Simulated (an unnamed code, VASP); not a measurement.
# TiSe2 in two plane-wave programs

Wanted: the spread between two codes on one cell, functional and k mesh. The cell is taken from a series of runs on this material, whose earlier steps may have relaxed, scaled, displaced or heated it; both programs get it as it stands.

Main program and level: unnamed code; plane waves, with VASP 6.6.1 beside it; PBE.

## Step 1: Set-up

The cell holds 3 atoms: 1 Ti and 2 Se. Its edges and angles: a = 3.529 Å, b = 3.502 Å, c = 30.460 Å, α = 90.0°, β = 90.0°, γ = 120.2°. Vacuum lies along c.

## Step 2: VASP: zone-centre phonons, PBE

Second derivatives magnify differences that forces hide, and they need a tight electronic threshold.

Lines of VASP's logs that name or quote its potential files are left out.

File INCAR:

```
SYSTEM = TiSe2
PREC = Accurate
ENCUT = 500
EDIFF = 1E-08
NELM = 120
ISMEAR = 0
SIGMA = 0.01
LREAL = .FALSE.
ALGO = Normal
GGA = PE
NBANDS = 18
LASPH = .TRUE.
LORBIT = 11
LWAVE = .FALSE.
LCHARG = .FALSE.
ISIF = 2
IBRION = 8
GGA_COMPAT = .FALSE.
EFERMI = MIDGAP
NELMDL = -8
KPAR = 2
```

File POSCAR:

```
TiSe2
1.0
    3.5285033013      0.0000000000      0.0000000000
   -1.7642516507      3.0255183131      0.0000000000
    0.0000000000      0.0000000000     30.4600000000
Ti Se
1 2
Direct
    0.3328129384      0.6656258767      0.3282994091
    0.6669268642      0.3338537283      0.3812993371
    0.6669268642      0.3338537283      0.2752994811
```

File KPOINTS:

```
Automatic mesh
0
Gamma
9 9 1
0 0 0
```

Potentials, in the order of the species: Ti_sv and Se (PBE family, release 64).

Launch:

```sh
$ mpirun -np 2 vasp_std
```

Numbers of over 12 decimals in the logs are rounded to 6 here.

The log of the run:

```text
[banner, memory and clock lines left out]
running    2 mpi-ranks, on    1 nodes
 distrk:  each k-point on    1 cores,    2 groups
 distr:  one band on    1 cores,    1 groups

 POSCAR found type information on POSCAR TiSe
 POSCAR found :  2 types and       3 ions
 LDA part: xc-table for (Slater+PW92), standard interpolation
 POSCAR, INCAR and KPOINTS ok, starting setup
 FFT: planning ... GRIDC
 FFT: planning ... GRID_SOFT
 FFT: planning ... GRID
 WAVECAR not read
 entering main loop
       N       E                     dE             d eps       ncg     rms          rms(c)
DAV:   1     0.164224226019E+03    0.16422E+03   -0.10277E+04  1108   0.964E+02
DAV:   2     0.325500168848E+01   -0.16097E+03   -0.15665E+03  1236   0.230E+02
DAV:   3    -0.199072808954E+02   -0.23162E+02   -0.23096E+02  1626   0.821E+01
DAV:   4    -0.208967107990E+02   -0.98943E+00   -0.98692E+00  1182   0.163E+01
DAV:   5    -0.209787393907E+02   -0.82029E-01   -0.81975E-01  1388   0.359E+00
DAV:   6    -0.209796756157E+02   -0.93623E-03   -0.93618E-03  1230   0.462E-01
DAV:   7    -0.209796965074E+02   -0.20892E-04   -0.20891E-04  1398   0.660E-02
DAV:   8    -0.209796966793E+02   -0.17193E-06   -0.17178E-06  1240   0.664E-03    0.120E+01
DAV:   9    -0.202204267334E+02    0.75927E+00   -0.38262E+01  1150   0.438E+01    0.152E+01
DAV:  10    -0.185743609114E+02    0.16461E+01   -0.46315E+01  1198   0.410E+01    0.621E+00
DAV:  11    -0.178327918474E+02    0.74157E+00   -0.32790E+00  1026   0.146E+01    0.124E+00
DAV:  12    -0.178515967540E+02   -0.18805E-01   -0.16690E-01  1182   0.270E+00    0.119E+00
DAV:  13    -0.178406876815E+02    0.10909E-01   -0.57319E-02  1102   0.192E+00    0.219E-01
DAV:  14    -0.178408936989E+02   -0.20602E-03   -0.22389E-03  1080   0.439E-01    0.200E-01
[...]
DAV:  24    -0.178405052612E+02   -0.55494E-05   -0.21486E-07   920   0.231E-03    0.261E-04
DAV:  25    -0.178405075552E+02   -0.22940E-05   -0.59524E-08  1038   0.754E-04    0.452E-04
DAV:  26    -0.178405090557E+02   -0.15005E-05   -0.69667E-08   992   0.166E-03    0.225E-04
DAV:  27    -0.178405093339E+02   -0.27824E-06   -0.20854E-09   860   0.421E-04    0.105E-04
DAV:  28    -0.178405095633E+02   -0.22941E-06   -0.11992E-09   766   0.252E-04    0.246E-05
DAV:  29    -0.178405096027E+02   -0.39399E-07    0.93926E-10   594   0.102E-04    0.312E-05
DAV:  30    -0.178405096165E+02   -0.13757E-07    0.11234E-09   528   0.830E-05    0.106E-05
DAV:  31    -0.178405096199E+02   -0.33965E-08    0.12063E-09   540   0.332E-05
   1 F= -.17840510E+02 E0= -.17840510E+02  d E =0.000000E+00
 Linear response reoptimize wavefunctions to high precision
DAV:   1    -0.178405096215E+02   -0.16034E-08    0.12275E-09   592   0.163E-05
DAV:   2    -0.178405096216E+02   -0.76398E-10    0.12327E-09   534   0.655E-06
DAV:   3    -0.178405096214E+02    0.11460E-09    0.12350E-09   526   0.328E-06
 Linear response DOF=           6
 Linear response progress:
  Degree of freedom:   1/  6
       N       E                     dE             d eps       ncg     rms          rms(c)
RMM:   1    -0.724737049601E+00   -0.72474E+00    0.10392E+01  1507   0.131E+02
RMM:   2    -0.699186337111E+00    0.25551E-01   -0.28591E-01  2434   0.427E+00    0.216E-01
RMM:   3    -0.696549978044E+00    0.26364E-02   -0.21808E-02  2745   0.910E-01    0.114E-01
RMM:   4    -0.696656815870E+00   -0.10684E-03   -0.15954E-02  3054   0.479E-01    0.359E-02
RMM:   5    -0.697990956281E+00   -0.13341E-02   -0.10389E-03  3141   0.161E-01    0.179E-02
RMM:   6    -0.698752187606E+00   -0.76123E-03   -0.34124E-04  3039   0.752E-02    0.664E-03
RMM:   7    -0.698731968670E+00    0.20219E-04   -0.34000E-05  3188   0.322E-02    0.277E-03
RMM:   8    -0.698689451084E+00    0.42518E-04   -0.34239E-05  3359   0.157E-02    0.136E-03
RMM:   9    -0.698736637262E+00   -0.47186E-04   -0.26596E-05  3403   0.706E-03    0.289E-04
RMM:  10    -0.698731749838E+00    0.48874E-05   -0.11645E-05  3492   0.347E-03    0.138E-04
RMM:  11    -0.698734470947E+00   -0.27211E-05   -0.48026E-06  3469   0.186E-03    0.998E-05
RMM:  12    -0.698739478522E+00   -0.50076E-05   -0.45251E-06  3289   0.103E-03    0.359E-05
[...]
RMM:  17    -0.696464155460E+00   -0.78006E-07   -0.87232E-07  2009   0.318E-04    0.461E-05
RMM:  18    -0.696464216647E+00   -0.61187E-07   -0.72930E-07  1999   0.277E-04    0.488E-05
RMM:  19    -0.696464253808E+00   -0.37160E-07   -0.61929E-07  2031   0.245E-04    0.505E-05
RMM:  20    -0.696464113868E+00    0.13994E-06   -0.53070E-07  1933   0.222E-04    0.546E-05
 first order change of Fermi-energy  -0.55089E+00
 force on displaced ion       1 direction 2 :   0.000  -6.813   0.000
 Linear response progress:
  Degree of freedom:   3/  6
       N       E                     dE             d eps       ncg     rms          rms(c)
RMM:   1    -0.816899555732E+00   -0.81690E+00    0.16573E+01   931   0.138E+02
RMM:   2    -0.783286530014E+00    0.33613E-01   -0.32090E-01  1398   0.404E+00    0.261E-01
RMM:   3    -0.780430102707E+00    0.28564E-02   -0.27676E-02  1534   0.900E-01    0.150E-01
RMM:   4    -0.780418088132E+00    0.12015E-04   -0.18938E-02  1650   0.438E-01    0.635E-02
RMM:   5    -0.781004629478E+00   -0.58654E-03   -0.14587E-03  1864   0.146E-01    0.380E-02
[...]
RMM:  30    -0.782139494199E+00   -0.13726E-08   -0.62697E-07  1383   0.151E-04    0.258E-05
RMM:  31    -0.782139493301E+00    0.89769E-09   -0.12572E-06   962   0.137E-04    0.290E-05
RMM:  32    -0.782139496766E+00   -0.34648E-08   -0.63998E-07  2106   0.131E-04    0.206E-05
RMM:  33    -0.782139493433E+00    0.33336E-08   -0.88335E-07  1968   0.118E-04    0.171E-05
RMM:  34    -0.782139489659E+00    0.37734E-08   -0.76978E-07  1160   0.106E-04    0.209E-05
RMM:  35    -0.782139487866E+00    0.17929E-08   -0.44222E-07   813   0.976E-05    0.220E-05
RMM:  36    -0.782139487920E+00   -0.54045E-10   -0.51234E-07   610   0.902E-05    0.230E-05
RMM:  37    -0.782139477623E+00    0.10298E-07   -0.32526E-07  1190   0.843E-05    0.233E-05
 first order change of Fermi-energy  -0.17325E-03
 force on displaced ion       1 direction 3 :   0.000  -0.002 -11.579
 Linear response progress:
  Degree of freedom:   4/  6
       N       E                     dE             d eps       ncg     rms          rms(c)
RMM:   1    -0.796465427141E-01   -0.79647E-01   -0.41619E-04  3633   0.141E+00
RMM:   2    -0.753170003688E-01    0.43295E-02   -0.45465E-03  2829   0.362E-01    0.724E-02
RMM:   3    -0.756959064897E-01   -0.37891E-03   -0.10986E-03  3360   0.136E-01    0.436E-02
RMM:   4    -0.762396419912E-01   -0.54374E-03   -0.32677E-04  3289   0.845E-02    0.781E-03
RMM:   5    -0.762055972262E-01    0.34045E-04   -0.92594E-05  3748   0.376E-02    0.504E-03
RMM:   6    -0.762023200801E-01    0.32771E-05   -0.18126E-05  3757   0.164E-02    0.231E-03
RMM:   7    -0.762152811924E-01   -0.12961E-04   -0.36066E-06  3822   0.780E-03    0.134E-03
RMM:   8    -0.762185693277E-01   -0.32881E-05   -0.17057E-06  3702   0.400E-03    0.931E-04
RMM:   9    -0.762215673600E-01   -0.29980E-05    0.25050E-06  3697   0.228E-03    0.267E-04
RMM:  10    -0.762219660331E-01   -0.39867E-06    0.11337E-06  3916   0.122E-03    0.107E-04
RMM:  11    -0.762219628098E-01    0.32232E-08    0.61605E-07  3938   0.590E-04    0.452E-05
RMM:  12    -0.762218731727E-01    0.89637E-07    0.15351E-07  3909   0.319E-04    0.200E-05
RMM:  13    -0.762218496035E-01    0.23569E-07    0.19525E-07  3915   0.181E-04    0.142E-05
RMM:  14    -0.762217953842E-01    0.54219E-07   -0.15219E-08  3906   0.103E-04    0.622E-06
RMM:  15    -0.762218149791E-01   -0.19595E-07    0.43613E-08  3927   0.613E-05    0.519E-06
RMM:  16    -0.762218111669E-01    0.38122E-08    0.65270E-09  3977   0.347E-05    0.274E-06
 first order change of Fermi-energy  -0.24987E-03
 force on displaced ion       2 direction 1 :  -2.311   0.026  -0.006
 Linear response progress:
  Degree of freedom:   5/  6
       N       E                     dE             d eps       ncg     rms          rms(c)
RMM:   1    -0.793032594447E-01   -0.79303E-01   -0.61258E-04  2201   0.141E+00
RMM:   2    -0.750670182313E-01    0.42362E-02   -0.46104E-03  1754   0.356E-01    0.724E-02
RMM:   3    -0.754431594285E-01   -0.37614E-03   -0.11533E-03  2035   0.134E-01    0.438E-02
RMM:   4    -0.759875456582E-01   -0.54439E-03   -0.29034E-04  1985   0.840E-02    0.846E-03
RMM:   5    -0.759592314792E-01    0.28314E-04   -0.81660E-05  2147   0.401E-02    0.760E-03
RMM:   6    -0.759471340536E-01    0.12097E-04   -0.11212E-05  2068   0.200E-02    0.401E-03
RMM:   7    -0.759534082606E-01   -0.62742E-05   -0.90460E-07  2242   0.965E-03    0.187E-03
RMM:   8    -0.759638850848E-01   -0.10477E-04    0.14175E-06  2308   0.474E-03    0.819E-04
RMM:   9    -0.759665601356E-01   -0.26751E-05    0.27578E-06  2361   0.226E-03    0.412E-04
RMM:  10    -0.759681623990E-01   -0.16023E-05    0.23493E-07  2368   0.120E-03    0.109E-04
RMM:  11    -0.759679048109E-01    0.25759E-06    0.22365E-06  2373   0.633E-04    0.400E-05
RMM:  12    -0.759679933088E-01   -0.88498E-07   -0.89496E-07  2396   0.346E-04    0.201E-05
RMM:  13    -0.759679913106E-01    0.19982E-08    0.45987E-07  2390   0.188E-04    0.129E-05
RMM:  14    -0.759679520815E-01    0.39229E-07   -0.24002E-07  2366   0.105E-04    0.881E-06
RMM:  15    -0.759679405195E-01    0.11562E-07    0.11631E-07  2403   0.581E-05    0.354E-06
RMM:  16    -0.759679567822E-01   -0.16263E-07   -0.40833E-08  2307   0.339E-05    0.186E-06
RMM:  17    -0.759679505786E-01    0.62036E-08    0.35203E-08  2323   0.198E-05    0.153E-06
 first order change of Fermi-energy   0.39113E+00
 force on displaced ion       2 direction 2 :   0.000  -2.221  -0.096
 Linear response progress:
  Degree of freedom:   6/  6
       N       E                     dE             d eps       ncg     rms          rms(c)
RMM:   1    -0.127629951291E+00   -0.12763E+00    0.12945E-02  2155   0.153E+00
RMM:   2    -0.122469524517E+00    0.51604E-02   -0.46127E-03  1800   0.351E-01    0.123E-01
RMM:   3    -0.122636609796E+00   -0.16709E-03   -0.92204E-04  1750   0.217E-01    0.123E-01
RMM:   4    -0.122534766081E+00    0.10184E-03   -0.43609E-04  1786   0.157E-01    0.537E-02
RMM:   5    -0.122632089584E+00   -0.97324E-04   -0.20385E-04  2028   0.720E-02    0.193E-02
RMM:   6    -0.122662390876E+00   -0.30301E-04   -0.57187E-05  2135   0.421E-02    0.117E-02
RMM:   7    -0.122650379793E+00    0.12011E-04   -0.18239E-05  2142   0.214E-02    0.391E-03
RMM:   8    -0.122652447228E+00   -0.20674E-05   -0.39261E-06  2211   0.102E-02    0.145E-03
RMM:   9    -0.122654149099E+00   -0.17019E-05   -0.21915E-06  2310   0.473E-03    0.920E-04
RMM:  10    -0.122654745989E+00   -0.59689E-06   -0.23341E-08  2200   0.268E-03    0.285E-04
RMM:  11    -0.122654840918E+00   -0.94928E-07   -0.53707E-08  2314   0.130E-03    0.236E-04
RMM:  12    -0.122655029617E+00   -0.18870E-06    0.37902E-07  2066   0.876E-04    0.146E-04
RMM:  13    -0.122655580183E+00   -0.55057E-06   -0.57113E-07  2114   0.557E-04    0.106E-04
RMM:  14    -0.122655929290E+00   -0.34911E-06   -0.54698E-07  2271   0.323E-04    0.381E-05
RMM:  15    -0.122656106015E+00   -0.17672E-06    0.24264E-07  2301   0.169E-04    0.370E-05
RMM:  16    -0.122656218515E+00   -0.11250E-06    0.13882E-07  2149   0.131E-04    0.129E-05
RMM:  17    -0.122656232974E+00   -0.14460E-07   -0.27897E-08  2237   0.839E-05    0.269E-05
RMM:  18    -0.122656263834E+00   -0.30859E-07    0.99522E-08  2276   0.498E-05    0.137E-05
RMM:  19    -0.122656281962E+00   -0.18129E-07   -0.10286E-08  2236   0.317E-05    0.451E-06
RMM:  20    -0.122656290751E+00   -0.87882E-08    0.44884E-08  2123   0.228E-05    0.320E-06
 first order change of Fermi-energy   0.57308E+00
 force on displaced ion       2 direction 3 :   0.000  -0.050  -9.400
 Linear response finished
```

From OUTCAR (step 2):

```text
ion  position               nearest neighbor table
   1  0.333  0.666  0.328-   3 2.59   2 2.59   3 2.59   2 2.59   3 2.59   2 2.59
   2  0.667  0.334  0.381-   1 2.59   1 2.59   1 2.59
   3  0.667  0.334  0.275-   1 2.59   1 2.59   1 2.59

  LATTYP: Found a base centered orthorhombic cell.
 ALAT       =     3.5285033013
 B/A-ratio  =     1.7149017897
 C/A-ratio  =     8.6325553355

 Subroutine GETGRP returns: Found  4 space group operations
 (whereof  2 operations were pure point group operations)

The static configuration has the point symmetry C_1h.
 The point group associated with its full space group is C_2v.

 Found     25 irreducible k-points:

   k-points           NKPTS =     25   k-points in BZ     NKDIM =     25   number of bands    NBANDS=     18

   dimension x,y,z NGX =    28 NGY =   28 NGZ =  224
   dimension x,y,z NGXF=    56 NGYF=   56 NGZF=  448

   ENCUT  =  500.0 eV  36.75 Ry    6.06 a.u.   6.43  6.39 55.54*2*pi/ulx,y,z

   NELECT =      24.0000    total number of electrons

 k-points in reciprocal lattice and weights: Automatic mesh
   0.00000000  0.00000000  0.00000000       0.012
   0.11111111 -0.00000000  0.00000000       0.049
   0.22222222  0.00000000  0.00000000       0.049
   0.33333333 -0.00000000  0.00000000       0.049
   0.44444444  0.00000000  0.00000000       0.049
   0.00000000  0.11111111  0.00000000       0.025
   0.11111111  0.11111111  0.00000000       0.049
   0.22222222  0.11111111  0.00000000       0.049
   0.33333333  0.11111111  0.00000000       0.049
[...]
0.00000000  0.44444444  0.00000000       0.025
   0.11111111  0.44444444  0.00000000       0.025

 average (electrostatic) potential at core
       1 -85.0795       2 -61.3025       3 -61.3025

  Total       -0.4561012     -0.1301541      0.0592576      0.0000000      0.0000000      0.0000000
  in kB       -2.2472512     -0.6412808      0.2919672      0.0000000      0.0000000      0.0000000
  external PRESSURE =      -0.8655216 kB  Pullay stress =       0.0000000 kB

  energy-cutoff  :      500.00
  volume of cell :      325.18
      direct lattice vectors                 reciprocal lattice vectors
     3.528503301  0.000000000  0.000000000     0.283406282  0.165260940  0.000000000
    -1.764251651  3.025518313  0.000000000     0.000000000  0.330521880  0.000000000
     0.000000000  0.000000000 30.460000000     0.000000000  0.000000000  0.032829941

 POSITION                                       TOTAL-FORCE (eV/Angst)
 -----------------------------------------------------------------------------------
      0.00000      2.01386     10.00000         0.000000     -0.000826      0.000000
      1.76425      1.01008     11.61438        -0.000000      0.000413      0.022132
      1.76425      1.01008      8.38562        -0.000000      0.000413     -0.022132
 -----------------------------------------------------------------------------------
    total drift:                               -0.000000     -0.000206      0.000007

 Eigenvectors and eigenvalues of the dynamical matrix
 ----------------------------------------------------

   1 f  =    8.775096 THz    55.135556 2PiTHz  292.705705 cm-1    36.290866 meV
             X         Y         Z           dx          dy          dz
      0.000000  2.013863 10.000000    -0.000000   -0.000000   -0.876114
      1.764252  1.010081 11.614378    -0.000000    0.004406    0.340870
      1.764252  1.010081  8.385622     0.000000   -0.004406    0.340870

   2 f  =    6.818136 THz    42.839610 2PiTHz  227.428529 cm-1    28.197531 meV
             X         Y         Z           dx          dy          dz
      0.000000  2.013863 10.000000     0.875982   -0.000000   -0.000000
      1.764252  1.010081 11.614378    -0.341069    0.000000    0.000000
      1.764252  1.010081  8.385622    -0.341069    0.000000   -0.000000

   3 f  =    6.736134 THz    42.324377 2PiTHz  224.693238 cm-1    27.858398 meV
             X         Y         Z           dx          dy          dz
      0.000000  2.013863 10.000000    -0.000000   -0.872042    0.000000
      1.764252  1.010081 11.614378     0.000000    0.339654    0.066381
      1.764252  1.010081  8.385622     0.000000    0.339654   -0.066381

   4 f  =    6.344201 THz    39.861788 2PiTHz  211.619755 cm-1    26.237494 meV
             X         Y         Z           dx          dy          dz
      0.000000  2.013863 10.000000     0.000000    0.082288   -0.000000
      1.764252  1.010081 11.614378    -0.000000   -0.031950    0.703984
      1.764252  1.010081  8.385622    -0.000000   -0.031950   -0.703984

   5 f  =    1.868734 THz    11.741604 2PiTHz   62.334265 cm-1     7.728460 meV
             X         Y         Z           dx          dy          dz
      0.000000  2.013863 10.000000    -0.000000   -0.000000    0.000000
      1.764252  1.010081 11.614378    -0.707107    0.000000   -0.000000
      1.764252  1.010081  8.385622     0.707107   -0.000000   -0.000000

   6 f  =    1.786972 THz    11.227877 2PiTHz   59.606972 cm-1     7.390319 meV
             X         Y         Z           dx          dy          dz
      0.000000  2.013863 10.000000    -0.000000   -0.000000   -0.004799
      1.764252  1.010081 11.614378    -0.000000   -0.707092    0.002973
      1.764252  1.010081  8.385622     0.000000    0.707092    0.002973

   7 f/i=    0.000025 THz     0.000158 2PiTHz    0.000839 cm-1     0.000104 meV
             X         Y         Z           dx          dy          dz
      0.000000  2.013863 10.000000     0.482344    0.000000   -0.000000
      1.764252  1.010081 11.614378     0.619413    0.000000   -0.000000
      1.764252  1.010081  8.385622     0.619413    0.000000   -0.000000

   8 f/i=    0.001231 THz     0.007734 2PiTHz    0.041058 cm-1     0.005091 meV
             X         Y         Z           dx          dy          dz
      0.000000  2.013863 10.000000    -0.000000    0.482464   -0.000000
      1.764252  1.010081 11.614378    -0.000000    0.619366   -0.000087
      1.764252  1.010081  8.385622    -0.000000    0.619366    0.000087

   9 f/i=    0.003635 THz     0.022842 2PiTHz    0.121264 cm-1     0.015035 meV
             X         Y         Z           dx          dy          dz
      0.000000  2.013863 10.000000     0.000000    0.000000    0.482080
      1.764252  1.010081 11.614378     0.000000    0.000969    0.619515
      1.764252  1.010081  8.385622     0.000000   -0.000969    0.619515

 ELASTIC MODULI CONTR FROM IONIC RELAXATION (kBar)
 Direction    XX          YY          ZZ          XY          YZ          ZX
 --------------------------------------------------------------------------------
 XX         -31.2477    -14.4181    -87.6621      0.0000      0.0000     -0.0000
 YY         -14.4181    -32.9497    -88.2799      0.0000     -0.0000     -0.0000
 ZZ         -87.6621    -88.2799   -332.9273      0.0000     -0.0000     -0.0000
 XY           0.0000      0.0000      0.0000     -8.3525      0.0000      0.0000
 YZ          -0.0000     -0.0000     -0.0000      0.0000    -26.7587      0.0000
 ZX          -0.0000     -0.0000     -0.0000      0.0000      0.0000    -19.8551
 --------------------------------------------------------------------------------
```

(Continued in part 2 of 2.)

[Lines on the potential files, build, host, timing and source positions are cut from VASP's logs without a mark.]

[Logs are printed without paths, hosts, clocks, repeated set-up lines and the standing remarks that a program may print on its own settings, such as how far it seeks lower states.]

[Hosts, paths, dates, database ids (printed as entryN), source tags and the programs' standing remarks are cut or masked in the printed files.]

[VASP runs that did not converge can be left out without a line of their own.]
